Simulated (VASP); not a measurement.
These are r2SCAN meta-GGA, VASP's PBE PAW potentials (set 64) (plane waves; VASP) values and carry that method's errors.

Input for VASP

File KPOINTS:
```
Automatic mesh
0
Gamma
9 9 5
0 0 0
```

**INCAR**
```
SYSTEM = TiSe2
PREC = Accurate
ENCUT = 520
EDIFF = 1E-6
NELM = 100
ALGO = Normal
LREAL = .FALSE.
LASPH = .TRUE.
ISMEAR = 1
SIGMA = 0.1
METAGGA = R2SCAN
LMIXTAU = .TRUE.
LMAXMIX = 4
LWAVE = .FALSE.
LCHARG = .FALSE.
IBRION = 2
ISIF = 3
NSW = 60
EDIFFG = -0.02
```

File POSCAR:
```
TiSe2
1
    1.7370218490    -3.0086101630     0.0000000000
    1.7370218490     3.0086101630    -0.0000000000
   -0.0000000000     0.0000000000     6.0235941790
Ti Se
1 2
Direct
  0.0000000000   0.0000000000   0.0000000000
  0.3333330000   0.6666670000   0.2568247529
  0.6666670000   0.3333330000   0.7431752471
```

POTCAR, in this order: Ti_sv Se (PBE.64 set). Program: vasp_std.

The run wrote:

### OSZICAR
```
...
       N       E                     dE             d eps       ncg     rms          rms(c)
DAV:   1    -0.456143580911E+02   -0.13485E+00   -0.50905E+00  1640   0.254E+01    0.318E+00
DAV:   2    -0.456577869421E+02   -0.43429E-01   -0.37029E+00  2040   0.163E+01    0.257E+00
DAV:   3    -0.454896055919E+02    0.16818E+00   -0.99315E-01  2120   0.686E+00    0.646E-01
DAV:   4    -0.454851292321E+02    0.44764E-02   -0.61071E-02  2232   0.157E+00    0.251E-01
DAV:   5    -0.454840321104E+02    0.10971E-02   -0.14179E-02  1856   0.107E+00    0.196E-01
DAV:   6    -0.454819867834E+02    0.20453E-02   -0.15371E-02  1744   0.116E+00    0.121E-01
DAV:   7    -0.454851541301E+02   -0.31673E-02   -0.61361E-03  1760   0.758E-01    0.411E-02
DAV:   8    -0.454852539151E+02   -0.99785E-04   -0.14526E-04  1880   0.120E-01    0.264E-02
DAV:   9    -0.454852487514E+02    0.51637E-05   -0.13778E-05  1984   0.363E-02    0.187E-02
DAV:  10    -0.454852865162E+02   -0.37765E-04   -0.53544E-05  1616   0.770E-02    0.678E-03
DAV:  11    -0.454852870114E+02   -0.49518E-06   -0.55065E-06  1696   0.194E-02
   7 F= -.45485287E+02 E0= -.45485298E+02  d E =-.910739E-02
       N       E                     dE             d eps       ncg     rms          rms(c)
DAV:   1    -0.455130100866E+02   -0.27724E-01   -0.10914E+00  1640   0.117E+01    0.139E+00
DAV:   2    -0.455135468804E+02   -0.53679E-03   -0.63098E-01  1936   0.685E+00    0.111E+00
DAV:   3    -0.454874669993E+02    0.26080E-01   -0.20149E-01  2088   0.302E+00    0.352E-01
DAV:   4    -0.454859822592E+02    0.14847E-02   -0.17185E-02  2192   0.102E+00    0.150E-01
DAV:   5    -0.454857954852E+02    0.18677E-03   -0.12247E-03  1768   0.324E-01    0.821E-02
DAV:   6    -0.454856352969E+02    0.16019E-03   -0.20166E-03  1888   0.405E-01    0.361E-02
DAV:   7    -0.454860219146E+02   -0.38662E-03   -0.74589E-04  1624   0.282E-01    0.218E-02
DAV:   8    -0.454860428142E+02   -0.20900E-04   -0.48313E-05  1960   0.733E-02    0.784E-03
DAV:   9    -0.454860449632E+02   -0.21489E-05   -0.70669E-06  1704   0.306E-02    0.484E-03
DAV:  10    -0.454860487491E+02   -0.37860E-05   -0.76503E-06  1688   0.264E-02    0.158E-03
DAV:  11    -0.454860497886E+02   -0.10394E-05   -0.62089E-07   824   0.892E-03    0.838E-04
DAV:  12    -0.454860494625E+02    0.32603E-06   -0.86610E-08   848   0.309E-03
   8 F= -.45486049E+02 E0= -.45486045E+02  d E =-.986984E-02
       N       E                     dE             d eps       ncg     rms          rms(c)
DAV:   1    -0.454888203026E+02   -0.27705E-02   -0.18025E-01  1600   0.400E+00    0.289E-01
DAV:   2    -0.454885162160E+02    0.30409E-03   -0.16315E-02  1688   0.933E-01    0.224E-01
DAV:   3    -0.454881568910E+02    0.35932E-03   -0.51600E-03  2200   0.562E-01    0.997E-02
DAV:   4    -0.454879563701E+02    0.20052E-03   -0.11271E-03  1888   0.214E-01    0.377E-02
DAV:   5    -0.454879700443E+02   -0.13674E-04   -0.11211E-04  1856   0.882E-02    0.107E-02
DAV:   6    -0.454879628400E+02    0.72043E-05   -0.51038E-05  1800   0.735E-02    0.478E-03
DAV:   7    -0.454879753418E+02   -0.12502E-04   -0.18887E-05  1616   0.472E-02    0.232E-03
DAV:   8    -0.454879718167E+02    0.35251E-05   -0.25566E-06  1488   0.184E-02    0.991E-04
DAV:   9    -0.454879758067E+02   -0.39901E-05   -0.75837E-07  1064   0.123E-02    0.427E-04
DAV:  10    -0.454879742959E+02    0.15108E-05   -0.12874E-07   824   0.463E-03    0.164E-04
DAV:  11    -0.454879745849E+02   -0.28902E-06   -0.12266E-08   816   0.121E-03
   9 F= -.45487975E+02 E0= -.45487985E+02  d E =-.192512E-02
       N       E                     dE             d eps       ncg     rms          rms(c)
DAV:   1    -0.454918078969E+02   -0.38336E-02   -0.50098E-01  1600   0.666E+00    0.483E-01
DAV:   2    -0.454908267806E+02    0.98112E-03   -0.43514E-02  1664   0.153E+00    0.360E-01
DAV:   3    -0.454899529776E+02    0.87380E-03   -0.13040E-02  2136   0.910E-01    0.163E-01
DAV:   4    -0.454894212863E+02    0.53169E-03   -0.30146E-03  1896   0.350E-01    0.622E-02
DAV:   5    -0.454894460291E+02   -0.24743E-04   -0.29416E-04  1872   0.142E-01    0.173E-02
DAV:   6    -0.454894373162E+02    0.87128E-05   -0.12884E-04  1832   0.117E-01    0.777E-03
DAV:   7    -0.454894611680E+02   -0.23852E-04   -0.48073E-05  1616   0.761E-02    0.373E-03
DAV:   8    -0.454894562211E+02    0.49469E-05   -0.72314E-06  1680   0.305E-02    0.171E-03
DAV:   9    -0.454894628543E+02   -0.66332E-05   -0.21253E-06  1304   0.206E-02    0.641E-04
DAV:  10    -0.454894606954E+02    0.21589E-05   -0.33963E-07   864   0.778E-03    0.216E-04
DAV:  11    -0.454894609092E+02   -0.21385E-06   -0.29774E-08   832   0.199E-03
  10 F= -.45489461E+02 E0= -.45489500E+02  d E =-.341145E-02
       N       E                     dE             d eps       ncg     rms          rms(c)
DAV:   1    -0.454895695755E+02   -0.10888E-03   -0.16014E-02  1600   0.119E+00    0.856E-02
DAV:   2    -0.454895350705E+02    0.34505E-04   -0.13555E-03  1648   0.271E-01    0.630E-02
DAV:   3    -0.454895087772E+02    0.26293E-04   -0.39995E-04  2120   0.160E-01    0.287E-02
DAV:   4    -0.454894924724E+02    0.16305E-04   -0.93814E-05  1896   0.620E-02    0.108E-02
DAV:   5    -0.454894956014E+02   -0.31290E-05   -0.95840E-06  1872   0.253E-02    0.322E-03
DAV:   6    -0.454894932923E+02    0.23091E-05   -0.41149E-06  1744   0.207E-02    0.139E-03
DAV:   7    -0.454894960102E+02   -0.27179E-05   -0.14888E-06  1208   0.134E-02    0.632E-04
DAV:   8    -0.454894949117E+02    0.10985E-05   -0.24876E-07   808   0.578E-03    0.288E-04
DAV:   9    -0.454894958548E+02   -0.94309E-06   -0.51017E-08   800   0.298E-03
  11 F= -.45489496E+02 E0= -.45489540E+02  d E =-.344639E-02
       N       E                     dE             d eps       ncg     rms          rms(c)
DAV:   1    -0.454902641144E+02   -0.76920E-03   -0.26345E-02  1600   0.187E+00    0.175E-01
DAV:   2    -0.454901273060E+02    0.13681E-03   -0.10197E-02  2072   0.814E-01    0.146E-01
DAV:   3    -0.454897411727E+02    0.38613E-03   -0.33356E-03  2104   0.397E-01    0.571E-02
DAV:   4    -0.454896930583E+02    0.48114E-04   -0.36529E-04  2256   0.145E-01    0.180E-02
DAV:   5    -0.454896962890E+02   -0.32308E-05   -0.26155E-05  1776   0.512E-02    0.129E-02
DAV:   6    -0.454896889583E+02    0.73307E-05   -0.18402E-05  1808   0.379E-02    0.576E-03
DAV:   7    -0.454896963397E+02   -0.73814E-05   -0.98685E-06  1632   0.301E-02    0.298E-03
DAV:   8    -0.454896940971E+02    0.22427E-05   -0.27185E-06  1464   0.156E-02    0.164E-03
DAV:   9    -0.454896961636E+02   -0.20665E-05   -0.39361E-07   824   0.738E-03    0.104E-03
DAV:  10    -0.454896954444E+02    0.71919E-06   -0.15911E-07   816   0.469E-03
  12 F= -.45489695E+02 E0= -.45489747E+02  d E =-.199590E-03
       N       E                     dE             d eps       ncg     rms          rms(c)
DAV:   1    -0.454933972907E+02   -0.37011E-02   -0.16398E-01  1600   0.467E+00    0.434E-01
DAV:   2    -0.454924037332E+02    0.99356E-03   -0.61628E-02  2080   0.201E+00    0.352E-01
DAV:   3    -0.454901732195E+02    0.22305E-02   -0.19579E-02  2128   0.964E-01    0.142E-01
DAV:   4    -0.454898784233E+02    0.29480E-03   -0.22570E-03  2288   0.359E-01    0.447E-02
DAV:   5    -0.454898863597E+02   -0.79364E-05   -0.15866E-04  1768   0.126E-01    0.318E-02
DAV:   6    -0.454898648348E+02    0.21525E-04   -0.11352E-04  1792   0.936E-02    0.142E-02
DAV:   7    -0.454898923182E+02   -0.27483E-04   -0.60107E-05  1632   0.750E-02    0.718E-03
DAV:   8    -0.454898916819E+02    0.63627E-06   -0.17128E-05  1648   0.391E-02    0.416E-03
DAV:   9    -0.454898971154E+02   -0.54334E-05   -0.25321E-06  1608   0.177E-02    0.233E-03
DAV:  10    -0.454898952087E+02    0.19067E-05   -0.12132E-06   872   0.124E-02    0.438E-04
DAV:  11    -0.454898964606E+02   -0.12519E-05   -0.23689E-07   824   0.569E-03    0.472E-04
DAV:  12    -0.454898963149E+02    0.14576E-06   -0.23487E-08   808   0.155E-03
  13 F= -.45489896E+02 E0= -.45489958E+02  d E =-.400460E-03
```

**OUTCAR**
```
------------------------ aborting loop because EDIFF is reached ----------------------------------------
  FORCE on cell =-STRESS in cart. coord.  units (eV):
  Direction    XX          YY          ZZ          XY          YZ          ZX
  --------------------------------------------------------------------------------------
  Total        0.0164017      0.0164017      0.0055000     -0.0000000      0.0000000     -0.0000000
  in kB        0.3801148      0.3801148      0.1274646     -0.0000000      0.0000000     -0.0000000
  external PRESSURE =       0.2958981 kB  Pullay stress =       0.0000000 kB
  volume of cell :       69.13
      direct lattice vectors                 reciprocal lattice vectors
     1.777453936 -3.078640597  0.000000000     0.281301242 -0.162409344  0.000000000
     1.777453936  3.078640597 -0.000000000     0.281301242  0.162409344  0.000000000
    -0.000000000 -0.000000000  6.316816866    -0.000000000  0.000000000  0.158307581
 POSITION                                       TOTAL-FORCE (eV/Angst)
 -----------------------------------------------------------------------------------
      0.00000      0.00000      0.00000        -0.000000     -0.000000      0.000000
      1.77745      1.02622      1.52361         0.000000      0.000000      0.000358
      1.77745     -1.02622      4.79320        -0.000000     -0.000000     -0.000358
 -----------------------------------------------------------------------------------
    total drift:                                0.000000     -0.000000      0.000000
  FREE ENERGIE OF THE ION-ELECTRON SYSTEM (eV)
  ---------------------------------------------------
  free  energy   TOTEN  =       -45.4898963149 eV

  energy  without entropy=      -45.4900824505  energy(sigma->0) =      -45.48995836

 reached required accuracy - stopping structural energy minimisation
```
(Selected blocks of OUTCAR.)

File CONTCAR:
```
TiSe2
   1.00000000000000
     1.7774539362676369   -3.0786405969773925    0.0000000000000000
     1.7774539362676369    3.0786405969773925   -0.0000000000000000
    -0.0000000000000000   -0.0000000000000000    6.3168168658785442
  Ti              Se
     1     2
Direct
     0.0000000000000000    0.0000000000000000    0.0000000000000000
     0.3333330000000032    0.6666669999999968    0.2411993677615928
     0.6666669999999968    0.3333330000000032    0.7588006322384069
```

Energy and stress use the plane-wave basis of the starting cell.

The compound is TiSe2 in the 1T layered structure. This run relaxes it. Symmetry was kept, so distortions that lower it aren't found. The start is the result of an earlier pass.
